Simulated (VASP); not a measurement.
Output of a VASP run:

File OSZICAR:
```
       N       E                     dE             d eps       ncg     rms          rms(c)
DAV:   1     0.586646619413E+02    0.58665E+02   -0.48909E+03  2688   0.844E+02
DAV:   2    -0.102259992441E+02   -0.68891E+02   -0.65055E+02  3832   0.146E+02
DAV:   3    -0.162903214248E+02   -0.60643E+01   -0.60382E+01  3544   0.484E+01
DAV:   4    -0.164098373578E+02   -0.11952E+00   -0.11948E+00  3632   0.826E+00
DAV:   5    -0.164117553695E+02   -0.19180E-02   -0.19179E-02  3504   0.100E+00    0.539E+00
DAV:   6    -0.157346508221E+02    0.67710E+00   -0.12633E+00  2952   0.580E+00    0.385E+00
DAV:   7    -0.156564636493E+02    0.78187E-01   -0.29816E-01  3344   0.290E+00    0.250E+00
DAV:   8    -0.156504295147E+02    0.60341E-02   -0.13652E-02  3368   0.850E-01    0.116E+00
DAV:   9    -0.156506110890E+02   -0.18157E-03   -0.15694E-02  3888   0.888E-01    0.282E-01
DAV:  10    -0.156505280642E+02    0.83025E-04   -0.22156E-03  3088   0.304E-01    0.186E-01
DAV:  11    -0.156505838668E+02   -0.55803E-04   -0.57630E-04  3336   0.142E-01    0.127E-01
DAV:  12    -0.156506131315E+02   -0.29265E-04   -0.13056E-04  3400   0.628E-02    0.621E-02
DAV:  13    -0.156506251034E+02   -0.11972E-04   -0.11250E-05  3328   0.227E-02    0.483E-02
DAV:  14    -0.156506165905E+02    0.85129E-05   -0.39307E-05  3856   0.474E-02    0.116E-02
DAV:  15    -0.156506179396E+02   -0.13491E-05   -0.18434E-05  3440   0.243E-02    0.916E-03
DAV:  16    -0.156506179795E+02   -0.39891E-07   -0.93169E-07  2104   0.676E-03
   1 F= -.15650618E+02 E0= -.15650618E+02  d E =-.117304E-10  mag=     0.0000    -0.0000     0.0000
       N       E                     dE             ncg
```

### OUTCAR
```
------------------------ aborting loop because EDIFF is reached ----------------------------------------
  FORCE on cell =-STRESS in cart. coord.  units (eV):
  Direction    XX          YY          ZZ          XY          YZ          ZX
  --------------------------------------------------------------------------------------
  Total        0.0105523      0.0105523      0.0217861      0.0000000     -0.0000000     -0.0000000
  in kB        0.1534163      0.1534163      0.3167400      0.0000000     -0.0000000     -0.0000000
  external PRESSURE =       0.2078575 kB  Pullay stress =       0.0000000 kB
  volume of cell :      110.20
      direct lattice vectors                 reciprocal lattice vectors
     2.129065279  1.229216374  7.018072663     0.234844842  0.135587737  0.047496421
    -2.129065279  1.229216374  7.018072663    -0.234844842  0.135587737  0.047496421
     0.000000000 -2.458432747  7.018072663     0.000000000 -0.271175474  0.047496421
 POSITION                                       TOTAL-FORCE (eV/Angst)
 -----------------------------------------------------------------------------------
      0.00000     -0.00000     20.85318         0.000000      0.000000     -0.005551
      0.00000     -0.00000     10.74750         0.000000     -0.000000      0.019856
      0.00000     -0.00000      2.57938         0.000000      0.000000     -0.014437
      0.00000     -0.00000     13.19136         0.000000     -0.000000      0.000132
 -----------------------------------------------------------------------------------
    total drift:                               -0.000000     -0.000001     -0.000702
  FREE ENERGIE OF THE ION-ELECTRON SYSTEM (eV)
  ---------------------------------------------------
  free  energy   TOTEN  =       -15.6506179795 eV

  energy  without entropy=      -15.6506179795  energy(sigma->0) =      -15.65061798

 Ion:    1  E_soc:     -0.0000654

 Ion:    2  E_soc:     -0.0001477

 Ion:    3  E_soc:     -0.1792829

 Ion:    4  E_soc:     -0.0017760
```
(Selected blocks of OUTCAR.)

POSCAR:
```
Mg2TeS
1
    2.1290652787     1.2292163736     7.0180726634
   -2.1290652787     1.2292163736     7.0180726634
    0.0000000000    -2.4584327474     7.0180726634
Mg Te S
2 1 1
Direct
  0.9904514467   0.9904514467   0.9904514467
  0.5104676509   0.5104676509   0.5104676509
  0.1225114990   0.1225114990   0.1225114990
  0.6265424035   0.6265424035   0.6265424035
```

Q: Reconstruct the remaining input files.

A: One answer among several that fit: the input of the run itself, PBEsol GGA with spin-orbit coupling, plane waves, VASP's PBE PAW potentials (set 64).

**KPOINTS_OPT**
```
k-points along high-symmetry lines
7
Line-mode
Reciprocal
  0.000000   0.000000   0.000000 ! GAMMA
  0.500000   0.500000   0.500000 ! T

  0.500000   0.500000   0.500000 ! T
  0.812758   0.187242   0.500000 ! H_2

  0.500000  -0.187242   0.187242 ! H_0
  0.500000   0.000000   0.000000 ! L

  0.500000   0.000000   0.000000 ! L
  0.000000   0.000000   0.000000 ! GAMMA

  0.000000   0.000000   0.000000 ! GAMMA
  0.343621  -0.343621   0.000000 ! S_0

  0.656379   0.000000   0.343621 ! S_2
  0.500000   0.000000   0.500000 ! F

  0.500000   0.000000   0.500000 ! F
  0.000000   0.000000   0.000000 ! GAMMA
```

### KPOINTS
```
Automatic
0
G
 6 6 6
```

INCAR:
```
LREAL = F   # projection in real space or not
LMAXMIX = 4   # l cut-off of mixed one-centre charges
LCHARG = F
GGA_COMPAT = F
LSORBIT = T
MAGMOM = 0 0 0 0 0 0 0 0 0 0 0 0
EDIFF = 1E-6   # SCF stop (eV)
NELM = 100   # most electronic steps
ALGO = Normal   # blocked Davidson
LASPH = T   # aspherical one-centre terms
SYSTEM = Mg2TeS
SIGMA = 0.05
ISMEAR = 0   # Gaussian
GGA = PS   # PBEsol
PREC = Accurate
ENCUT = 400   # plane-wave cut-off (eV)
LWAVE = F
```

POTCAR, in this order: Mg Te S (PBE.64 set). Program: vasp_ncl.

The structure comes from a computed database's Mg2TeS entry (R3m); how it stands against other phases isn't given here. It was relaxed first.
